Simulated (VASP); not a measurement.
VASP ran on this input.

### POSCAR
```
MgS
1.0
  0.0000000000   2.6116333956   2.6116333956
  2.6377497295   0.0000000000   2.6116333956
  2.6377497295   2.6116333956   0.0000000000
Mg S
1 1
Direct
  0.0000000000   0.0000000000   0.0000000000
  0.5000000000   0.5000000000   0.5000000000
```

**KPOINTS**
```
K-points
0
gamma
8 8 8
0 0 0
```

INCAR:
```
PREC = Accurate
ENCUT = 480   # plane-wave cut-off (eV)
SIGMA = 0.05
GGA = PE   # PBE
IBRION = 2   # conjugate gradients
LWAVE = .False.
LREAL = .False.
NELM = 100   # most electronic steps
ALGO = Normal   # blocked Davidson
SYSTEM = MgS
ISMEAR = 0   # Gaussian
LASPH = .True.
EDIFFG = -0.01   # ionic stop
NSW = 30
ISIF = 2
EDIFF = 1E-7   # SCF stop (eV)
LCHARG = .False.
```

POTCAR, in this order: Mg S (PBE.64 set). Program: vasp_std.

Problem. Write an equivalent input for Quantum ESPRESSO's pw.x.

Solution. One equivalent input (not run):
```
&CONTROL
  calculation = 'relax'
  pseudo_dir = './pseudo'
  outdir = './out'
  tprnfor = .true.
  tstress = .true.
  nstep = 30
  forc_conv_thr = 0.00039
/
&SYSTEM
  ibrav = 0
  nat = 2
  ntyp = 2
  ecutwfc = 84
  occupations = 'smearing'
  smearing = 'gaussian'
  degauss = 0.003675
  input_dft = 'pbe'
/
&ELECTRONS
  conv_thr = 7.3e-09
  electron_maxstep = 100
/
&IONS
/
ATOMIC_SPECIES
  Mg 24.305 Mg.upf
  S 32.060 S.upf
CELL_PARAMETERS angstrom
     0.0000000    2.6116334    2.6116334
     2.6377497    0.0000000    2.6116334
     2.6377497    2.6116334    0.0000000
ATOMIC_POSITIONS crystal
  Mg   0.0000000  0.0000000  0.0000000
  S    0.5000000  0.5000000  0.5000000
K_POINTS automatic
  8 8 8 0 0 0
```
Limits of the translation: the potentials are each code's own (VASP's PAW set, PseudoDojo norm-conserving files in pw.x), so ENCUT and ecutwfc are chosen apart and not converted; conv_thr bounds pw.x's estimated SCF error, while EDIFF bounds the energy change between steps; forc_conv_thr acts on force components and is met together with etot_conv_thr.

The compound is MgS in the rock salt structure. This cell was strained or had an atom moved on purpose.
